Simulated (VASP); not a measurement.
# LiTmH4 (C2) in VASP: a series of runs

The runs below take LiTmH4 through single point, relaxation of cell and atoms, with PBE.

Program: VASP 6.6.1. These are calculated values, not measurements. Logs are shortened: lines on timing, memory, paths and dates and some standing lists are left out, and cuts for length are marked.

### 1 The cell of the first run

The structure is monoclinic, space group C2 (No. 5). Conventional cell: a = 6.247 Å, b = 3.637 Å, c = 6.101 Å, α = 90.00°, β = 109.41°, γ = 90.00°. Within 2.6 Å of Li (site symmetry 2) lie 6 H at 1.96 to 2.46 Å. Within 2.8 Å of Tm (site symmetry 2) lie 8 H at 2.10 to 2.16 Å. H (site symmetry 1) has 3 Tm at 2.12 to 2.16 Å and 6 H at 2.25 to 2.64 Å and 1 Li at 2.46 Å within 2.8 Å. H (site symmetry 1) has 2 Li at 1.96 to 2.15 Å and 1 Tm at 2.10 Å and 5 H at 2.32 to 2.67 Å within 2.7 Å.

The cell was built from a structure type or drawn by symmetry, and may not be a known phase.

### 2 Single point, PBE

File INCAR:

```
SYSTEM = LiTmH4
PREC = Accurate
ENCUT = 750
EDIFF = 1E-6
ISMEAR = 0
SIGMA = 0.1
LREAL = .False.
LASPH = .True.
NELM = 200
ALGO = Normal
ISIF = 2
LWAVE = .False.
LCHARG = .False.
GGA = PE
NBANDS = 17
GGA_COMPAT = .False.
LMAXMIX = 6
```

File KPOINTS:

```
regular mesh
0
Gamma
  6 6 4
  0 0 0
```

File POSCAR:

```
LiTmH4
1.0
    3.1237365315     -1.8183339461      0.0000000000
    3.1237365315      1.8183339461      0.0000000000
   -2.0271317453      0.0000000000      5.7544102245
Li Tm H
1 1 4
Direct
    0.9532537047      0.0467462953      0.0000000000
    0.4285654555      0.5714345445      0.5000000000
    0.0786544233      0.2091101956      0.4273304598
    0.7908898044      0.9213455767      0.5726695402
    0.3894815483      0.9507281761      0.8328062198
    0.0492718239      0.6105184517      0.1671937802
```

Potentials or basis: VASP PAW PBE potentials, release 64 (Li_sv, Tm_3, H), 4f in core.

Run with:

```sh
$ cat potpaw_PBE.64/Li_sv/POTCAR potpaw_PBE.64/Tm_3/POTCAR potpaw_PBE.64/H/POTCAR > POTCAR
$ mpirun -np 1 vasp_std > vasp.out
```

OUTCAR:

```text
SYSTEM = LiTmH4
   PREC = Accurate
   ENCUT = 750
   EDIFF = 1E-6
   ISMEAR = 0
   LREAL = .False.
   LASPH = .True.
   NELM = 200
   ISIF = 2
   GGA = PE

 ion  position               nearest neighbor table
   1  0.953  0.047  0.000-
   2  0.429  0.571  0.500-   5 2.10   6 2.10   3 2.12   4 2.12   3 2.12   4 2.12   4 2.16   3 2.16

   3  0.079  0.209  0.427-   2 2.12   2 2.12   2 2.16
   4  0.791  0.921  0.573-   2 2.12   2 2.12   2 2.16
   5  0.389  0.951  0.833-   2 2.10
   6  0.049  0.611  0.167-   2 2.10

  LATTYP: Found a base centered monoclinic cell.
 ALAT       =     6.2474730630
 B/A-ratio  =     0.5821022125
 C/A-ratio  =     0.9765587549
 COS(beta)  =    -0.3322608752

  Lattice vectors:

 A1 = (   3.1237365315,  -1.8183339461,   0.0000000000)
 A2 = (   3.1237365315,   1.8183339461,   0.0000000000)
 A3 = (  -2.0271317453,   0.0000000000,   5.7544102245)

Analysis of symmetry for initial positions (statically):
=====================================================================
 Subroutine PRICEL returns:
 Original cell was already a primitive cell.

 Routine SETGRP: Setting up the symmetry group for a
 base centered monoclinic supercell.

 Subroutine GETGRP returns: Found  2 space group operations
 (whereof  2 operations were pure point group operations)
 out of a pool of  4 trial point group operations.

The static configuration has the point symmetry C_2 .

Analysis of symmetry for dynamics (positions and initial velocities):
=====================================================================
 Subroutine PRICEL returns:
 Original cell was already a primitive cell.

 Routine SETGRP: Setting up the symmetry group for a
 base centered monoclinic supercell.

 Subroutine GETGRP returns: Found  2 space group operations
 (whereof  2 operations were pure point group operations)
 out of a pool of  4 trial point group operations.

The dynamic configuration has the point symmetry C_2 .

 Subroutine INISYM returns: Found  2 space group operations
 (whereof  2 operations are pure point group operations),
 and found     1 'primitive' translations

----------------------------------------------------------------------------------------

                                     Primitive cell

  volume of cell :      65.3701

  direct lattice vectors                    reciprocal lattice vectors
     3.123736532 -1.818333946  0.000000000     0.160064716 -0.274976993  0.056386711
     3.123736532  1.818333946  0.000000000     0.160064716  0.274976993  0.056386711
    -2.027131745  0.000000000  5.754410224     0.000000000  0.000000000  0.173779755

  length of vectors
     3.614425025  3.614425025  6.101024516     0.323129263  0.323129263  0.173779755

  position of ions in fractional coordinates (direct lattice)
     0.953253705  0.046746295  0.000000000
     0.428565455  0.571434545  0.500000000
     0.078654423  0.209110196  0.427330460
     0.790889804  0.921345577  0.572669540
     0.389481548  0.950728176  0.832806220
     0.049271824  0.610518452  0.167193780

  ion indices of the primitive-cell ions
   primitive index   ion index
                 1           1
                 2           2
                 3           3
                 4           4
                 5           5
                 6           6

----------------------------------------------------------------------------------------

 KPOINTS: regular mesh

Automatic generation of k-mesh.
 Grid dimensions read from file:
 generate k-points for:    6    6    4

 Generating k-lattice:

  Cartesian coordinates                     Fractional coordinates (reciprocal lattice)
     0.026677453 -0.045829499  0.009397785     0.166666667 -0.000000000  0.000000000
     0.026677453  0.045829499  0.009397785    -0.000000000  0.166666667  0.000000000
     0.000000000  0.000000000  0.043444939     0.000000000  0.000000000  0.250000000

  Length of vectors
     0.053854877  0.053854877  0.043444939

  Shift w.r.t. Gamma in fractional coordinates (k-lattice)
     0.000000000  0.000000000  0.000000000

[... 50 lines left out ...]
  band No.  band energies     occupation
      1     -45.0991      2.00000
      2     -23.8984      2.00000
      3     -23.5980      2.00000
      4     -23.5971      2.00000
      5      -6.5999      2.00000
      6      -2.9935      2.00000
[... 9 lines left out ...]
     16       9.8947      0.00000
     17      10.8438      0.00000

 k-point     2 :       0.1667    0.0000   -0.0000
  band No.  band energies     occupation
      1     -45.0988      2.00000
      2     -23.8905      2.00000
      3     -23.6951      2.00000
      4     -23.6149      2.00000
      5      -6.0411      2.00000
      6      -2.7418      2.00000
[... 9 lines left out ...]
     16       9.9217      0.00000
     17      10.7136      0.00000

 k-point     3 :       0.3333    0.0000   -0.0000
  band No.  band energies     occupation
      1     -45.0980      2.00000
      2     -23.9183      2.00000
      3     -23.8404      2.00000
      4     -23.6483      2.00000
      5      -4.7043      2.00000
      6      -2.7210      2.00000
[... 9 lines left out ...]
     16       9.7393      0.00000
     17      10.4097      0.00000

 k-point     4 :       0.5000    0.0000   -0.0000
  band No.  band energies     occupation
      1     -45.0976      2.00000
      2     -23.9962      2.00000
      3     -23.8467      2.00000
      4     -23.6636      2.00000
      5      -3.8430      2.00000
      6      -2.7537      2.00000
[... 9 lines left out ...]
     16       9.4723      0.00000
     17       9.6382      0.00000
[... 343 lines left out ...]
      1     -45.0976      2.00000
      2     -23.9646      2.00000
      3     -23.8392      2.00000
      4     -23.7094      2.00000
      5      -3.5647      2.00000
      6      -2.7757      2.00000
[... 9 lines left out ...]
     16       9.9677      0.00000
     17      10.4544      0.00000

 k-point    23 :      -0.3333    0.1667    0.2500
  band No.  band energies     occupation
      1     -45.0976      2.00000
      2     -23.9404      2.00000
      3     -23.8601      2.00000
      4     -23.7097      2.00000
      5      -3.7630      2.00000
      6      -2.7422      2.00000
[... 9 lines left out ...]
     16       9.8684      0.00000
     17      10.6533      0.00000

 k-point    24 :      -0.1667    0.1667    0.2500
  band No.  band energies     occupation
      1     -45.0982      2.00000
      2     -23.8763      2.00000
      3     -23.8181      2.00000
      4     -23.6616      2.00000
      5      -4.9822      2.00000
      6      -2.8417      2.00000
[... 9 lines left out ...]
     16       9.5304      0.00000
     17      10.5590      0.00000

 [... further k-points ...]

------------------------ aborting loop because EDIFF is reached ----------------------------------------

  FORCE on cell =-STRESS in cart. coord.  units (eV):
  Direction    XX          YY          ZZ          XY          YZ          ZX
  --------------------------------------------------------------------------------------
  -------------------------------------------------------------------------------------
  Total        0.0658712      0.2491708      0.1098874      0.0000000      0.0000000      0.0023968
  in kB        1.6144606      6.1070124      2.6932675      0.0000000      0.0000000      0.0587449
  external PRESSURE =       3.4715802 kB  Pullay stress =       0.0000000 kB

 VOLUME and BASIS-vectors are now :
 -----------------------------------------------------------------------------
  energy-cutoff  :      750.00
  volume of cell :       65.37
      direct lattice vectors                 reciprocal lattice vectors
     3.123736532 -1.818333946  0.000000000     0.160064716 -0.274976993  0.056386711
     3.123736532  1.818333946  0.000000000     0.160064716  0.274976993  0.056386711
    -2.027131745  0.000000000  5.754410224     0.000000000  0.000000000  0.173779755

 POSITION                                       TOTAL-FORCE (eV/Angst)
 -----------------------------------------------------------------------------------
      3.12374     -1.64833      0.00000         0.000000      0.008469      0.000000
      2.11017      0.25978      2.87721         0.000000      0.041942      0.000000
      0.03265      0.23721      2.45903        -0.017064     -0.016410      0.001444
      4.18770      0.23721      3.29538         0.017064     -0.016410     -0.001444
      2.49825      1.02053      4.79231         0.032380     -0.008796      0.028250
      1.72209      1.02053      0.96210        -0.032380     -0.008796     -0.028250
 -----------------------------------------------------------------------------------
    total drift:                               -0.000000     -0.000366     -0.000000

  FREE ENERGIE OF THE ION-ELECTRON SYSTEM (eV)
  ---------------------------------------------------
  free  energy   TOTEN  =       -21.9796424914 eV

  energy  without entropy=      -21.9788141012  energy(sigma->0) =      -21.97922830
```

Run time: 39 s. Hardware: 1 thread of Intel Xeon 6975P-C (Granite Rapids), shared host; peak memory 0.28 GiB.

What came out:

```
Free energy            : -21.9796 eV
Pressure               : 0.3 GPa
Largest force          : 0.044 eV/Å
Band gap on the k mesh : zero (bands 8 and 9 overlap by 0.25 eV)
```

Forces in eV/Å, atoms in the order of the input:
```
Li   0.000  0.008  0.000
Tm   0.000  0.042  0.000
H   -0.017 -0.016  0.001
H    0.017 -0.016 -0.001
H    0.032 -0.009  0.028
H   -0.032 -0.009 -0.028
```

Stress tensor (GPa, compression positive):
```
0.16 0.00 0.01
0.00 0.61 0.00
0.01 0.00 0.27
```

Caveat: spin-orbit coupling is left out, which moves the levels of the heavy elements; the 4f electrons are frozen in the core, so they carry no moment and show no levels. Spin polarisation is off, so any magnetic state and its effect on volume and gap are missing.

### 3 Single point, PBE

This run uses another cell than the first one, of 10.92 Å³/atom.

File INCAR:

```
  PREC = Accurate
  ENCUT = 750
  EDIFF = 1E-6
  ISMEAR = 0
  SIGMA = 0.1
  LREAL = F
  LASPH = T
  NELM = 200
  ALGO = Normal
  ISIF = 2
  LWAVE = F
  LCHARG = F
  GGA = PE
  NBANDS = 17
  GGA_COMPAT = F
  LMAXMIX = 6
```

File KPOINTS:

```
regular mesh
0
Gamma
  6 6 4
```

File POSCAR:

```
LiTmH4
1.0
    3.1109480469     -1.8266583139     -0.0065973988
    3.1109480469      1.8266583139     -0.0065973988
   -2.0309861664      0.0000000000      5.7678141808
Li Tm H
1 1 4
Direct
    0.9569242742      0.0430757258      0.0000000000
    0.4235912728      0.5764087272      0.5000000000
    0.0751842350      0.2110924178      0.4297665535
    0.7889075822      0.9248157650      0.5702334465
    0.3953113582      0.9498019623      0.8339550747
    0.0501980377      0.6046886418      0.1660449253
```

Potentials or basis: VASP PAW PBE potentials, release 64 (Li_sv, Tm_3, H), 4f in core.

Run with:

```sh
$ cat potpaw_PBE.64/Li_sv/POTCAR potpaw_PBE.64/Tm_3/POTCAR potpaw_PBE.64/H/POTCAR > POTCAR
$ mpirun -np 1 vasp_std > vasp.out
```

Run time: 38 s. Hardware: 1 thread of Intel Xeon 6975P-C (Granite Rapids), shared host; peak memory 0.29 GiB.

Results (log left out):

| Item | Value |
| --- | --- |
| Free energy | -21.9812 eV |
| Pressure | 0.5 GPa |
| Largest force | 0.050 eV/Å |
| Band gap on the k mesh | zero (bands 8 and 9 overlap by 0.23 eV) |

Forces in eV/Å, atoms in the order of the input:
```
Li   0.000  0.018  0.000
Tm   0.000 -0.050  0.000
H    0.000  0.003 -0.009
H    0.000  0.003  0.009
H    0.016  0.013  0.024
H   -0.016  0.013 -0.024
```

Stress tensor (GPa, compression positive):
```
 0.47  0.00 -0.11
 0.00  0.65  0.00
-0.11  0.00  0.30
```

Levels at points of the mesh, in eV from the Fermi level:
| k point | band 4 | band 5 | band 6 | band 7 | band 8 | band 9 | band 10 | band 11 | band 12 | band 13 |
| --- | --- | --- | --- | --- | --- | --- | --- | --- | --- | --- |
| (0.00, 0.00, 0.00) | -25.06 | -8.06 | -4.49 | -3.30 | 0.11 | 1.75 | 1.91 | 3.86 | 4.12 | 5.06 |
| (0.50, 0.00, 0.00) | -25.12 | -5.29 | -4.21 | -3.56 | -2.31 | 0.82 | 2.62 | 3.84 | 5.22 | 5.65 |
| (0.50, 0.50, 0.00) | -25.15 | -5.19 | -4.01 | -3.42 | -2.69 | -0.12 | 3.12 | 4.54 | 5.43 | 5.71 |
| (0.00, 0.00, 0.50) | -25.06 | -7.87 | -5.08 | -2.75 | -0.31 | 1.68 | 1.88 | 3.68 | 4.17 | 6.35 |
| (0.50, 0.00, 0.50) | -25.12 | -5.28 | -4.12 | -3.33 | -2.64 | 0.31 | 3.29 | 4.00 | 5.21 | 5.60 |
| (0.50, 0.50, 0.50) | -25.15 | -5.35 | -4.21 | -3.73 | -1.74 | 0.37 | 3.16 | 3.95 | 5.02 | 5.73 |

Caveat: spin-orbit coupling is left out, which moves the levels of the heavy elements; the 4f electrons are frozen in the core, so they carry no moment and show no levels. Spin polarisation is off, so any magnetic state and its effect on volume and gap are missing.

### 4 Relaxation of cell and atoms, PBE

This run uses another cell than the first one, of 13.15 Å³/atom.

File INCAR:

```
PREC = Accurate
ENCUT = 750
EDIFF = 1E-7
ISMEAR = 0
SIGMA = 0.15
LREAL = False
LASPH = True
NELM = 200
ALGO = Normal
ISIF = 3
LWAVE = False
LCHARG = False
GGA = PE
IBRION = 2
NSW = 36
EDIFFG = -0.08
GGA_COMPAT = False
NELMIN = 4
LMAXMIX = 6
```

File KPOINTS:

```
regular mesh
0
Gamma
  4 4 2
```

File POSCAR:

```
LiTmH4
1.0
    3.2818571800     -1.7263086600      0.0000000000
    3.2818571800      1.7263086600      0.0000000000
   -0.2819244000      0.0000000000      6.9632986000
Li Tm H
1 1 4
Direct
    0.3964317400      0.6035682600      0.0000000000
    0.4793817500      0.5206182500      0.5000000000
    0.1591036600      0.2957242900      0.3415342700
    0.7042757100      0.8408963400      0.6584657300
    0.7804330800      0.2097427000      0.2338760900
    0.7902573000      0.2195669200      0.7661239100
```

Run with:

```sh
$ cat potpaw_PBE.64/Li_sv/POTCAR potpaw_PBE.64/Tm_3/POTCAR potpaw_PBE.64/H/POTCAR > POTCAR
$ mpirun -np 1 vasp_std > vasp.out
```

Run time: 5.8 min. Hardware: 1 thread of AMD EPYC 9R45 (Zen 5), shared host; peak memory 0.3 GiB.

The run converged. Its results:

```yaml
Free_energy: -22.0561 eV
Relaxed_volume: 9.17 Å³/atom
Relaxed_cell: a = 3.555 Å, b = 3.555 Å, c = 6.406 Å, α = 60.29°, β = 60.29°, γ = 55.04°
Space_group_after_relaxing_to_0.1_Å: C2 (No. 5)
Energy_gained_by_relaxing: 380.2 meV/atom
Ionic_steps: 26
Pressure_after_relaxing: -0.1 GPa
Largest_force_after_relaxing: 0.066 eV/Å
Band_gap_on_the_k_mesh: zero (bands 8 and 9 overlap by 0.40 eV)
```

Forces in eV/Å, atoms in the order of the input:
```
Li   0.000  0.028  0.000
Tm   0.000  0.028  0.000
H   -0.053 -0.021  0.033
H    0.053 -0.021 -0.033
H    0.012 -0.007 -0.002
H   -0.012 -0.007  0.002
```

Stress tensor (GPa, compression positive):
```
 0.16  0.00 -0.14
 0.00 -0.36  0.00
-0.14  0.00 -0.22
```

The path:
```csv
step,energy change (eV),largest force (eV/Å),pressure (GPa),volume (Å³)
1,0.0000,1.2299,-4.27,78.90
2,-0.6775,1.0840,-3.67,74.84
3,-1.3279,1.3751,0.52,67.45
4,-1.3505,1.8519,2.64,65.34
5,-1.6699,0.4523,0.62,65.18
6,-1.6852,0.4669,0.35,65.10
7,-1.7859,0.3552,-0.81,65.41
8,-1.8430,0.3385,-2.03,65.79
9,-1.9160,0.1765,-0.24,63.75
10,-1.9295,0.3053,1.12,62.50
11,-1.9799,0.2040,0.63,62.50
12,-2.0155,0.3166,-0.07,62.26
13,-2.0464,0.2882,-0.98,62.22
14,-2.0667,0.3465,-2.37,62.05
15,-2.1210,0.3600,-1.29,60.13
16,-2.1492,0.5048,1.65,56.37
17,-2.1526,0.4589,0.82,57.30
18,-2.2033,0.2776,0.65,56.37
19,-2.2233,0.2935,0.62,55.26
20,-2.2430,0.1967,-0.61,55.47
21,-2.2430,0.1938,-0.60,55.48
22,-2.2586,0.1495,-0.03,54.92
23,-2.2635,0.1014,0.66,54.37
24,-2.2723,0.0891,-0.02,54.85
25,-2.2752,0.1027,-0.73,55.40
26,-2.2811,0.0658,-0.14,55.02
```

Final structure:
```
Li Tm H
1.0
     2.98964   -1.64257    1.00016
     2.98964    1.64257    1.00016
     1.71014    0.00000    6.17395
Li Tm H
1 1 4
Cartesian
  2.9896 0.3238 1.0002
  3.8447 0.3006 4.0871
  2.1658 0.3449 2.8139
  5.5236 0.3449 5.3603
  3.6577 -1.1661 2.2748
  4.0317 -1.1661 5.8994
```

Levels at points of the mesh, in eV from the Fermi level:
| k point | band 4 | band 5 | band 6 | band 7 | band 8 | band 9 | band 10 | band 11 | band 12 |
| --- | --- | --- | --- | --- | --- | --- | --- | --- | --- |
| (0.00, 0.00, 0.00) | -25.22 | -9.00 | -4.60 | -3.85 | 0.20 | 0.84 | 2.48 | 3.57 | 4.38 |
| (0.50, 0.00, 0.00) | -25.41 | -5.93 | -4.81 | -4.10 | -2.54 | 1.19 | 2.59 | 4.30 | 5.31 |
| (0.50, 0.50, 0.00) | -25.30 | -5.45 | -5.00 | -4.38 | -3.65 | 1.23 | 3.60 | 3.90 | 5.76 |
| (0.00, 0.00, 0.50) | -25.22 | -8.65 | -6.16 | -1.62 | -0.52 | 0.85 | 2.38 | 3.10 | 4.45 |
| (0.50, 0.00, 0.50) | -25.41 | -5.93 | -4.93 | -4.52 | -1.15 | 0.75 | 2.27 | 3.01 | 4.46 |
| (0.50, 0.50, 0.50) | -25.30 | -5.80 | -4.98 | -4.92 | -1.79 | -0.20 | 3.29 | 3.65 | 5.69 |

Caveat: the k points lie up to 0.59 Å⁻¹ apart in the final cell; the electronic state changed during the relaxation; the volume moved by over 15 % at a fixed basis, so the end points are rough; spin-orbit coupling is left out, which moves the levels of the heavy elements; the 4f electrons are frozen in the core, so they carry no moment and show no levels; the relaxation stopped at a loose force limit of 0.08 eV/Å, so its end isn't a converged minimum.

### 5 Overview

| task | cell | k mesh | smearing | mended | gap on the mesh (eV) | pressure (GPa) | largest force (eV/Å) |
| --- | --- | --- | --- | --- | --- | --- | --- |
| single point | a = 3.614, b = 3.614, c = 6.101 Å, angles 106.7, 106.7, 60.4°, 6 atoms, atomic positions A | 6 × 6 × 4 | gaussian 0.1 eV | yes | none | 0.3 | 0.04 |
| single point | a = 3.608, b = 3.608, c = 6.115 Å, angles 106.7, 106.7, 60.8°, 6 atoms, atomic positions B | 6 × 6 × 4 | gaussian 0.1 eV | yes | none | 0.5 | 0.05 |
| relaxation of cell and atoms | relaxed from a = 3.708, b = 3.708, c = 6.969 Å, angles 92.1, 92.1, 55.5°, 6 atoms, atomic positions C | 4 × 4 × 2 | gaussian 0.15 eV | - | none | -0.1 | 0.07 |

Alike in all rows: level PBE; potentials or basis VASP PAW PBE potentials, release 64 (Li_sv, Tm_3, H), 4f in core; no spin polarisation; cutoff (eV) 750.

Caveats: some runs use coarse meshes; spin-orbit coupling is left out, which moves the levels of the heavy elements; the 4f electrons are frozen in the core, so they carry no moment and show no levels; the electronic state changed during the relaxation (at least some runs); the volume moved by over 15 % at a fixed basis, so the end points are rough (at least some runs); the relaxation stopped at a loose force limit of 0.08 eV/Å, so its end isn't a converged minimum (at least some runs).

Total energies depend on the potentials used, so only differences within one code and one set of settings carry meaning.
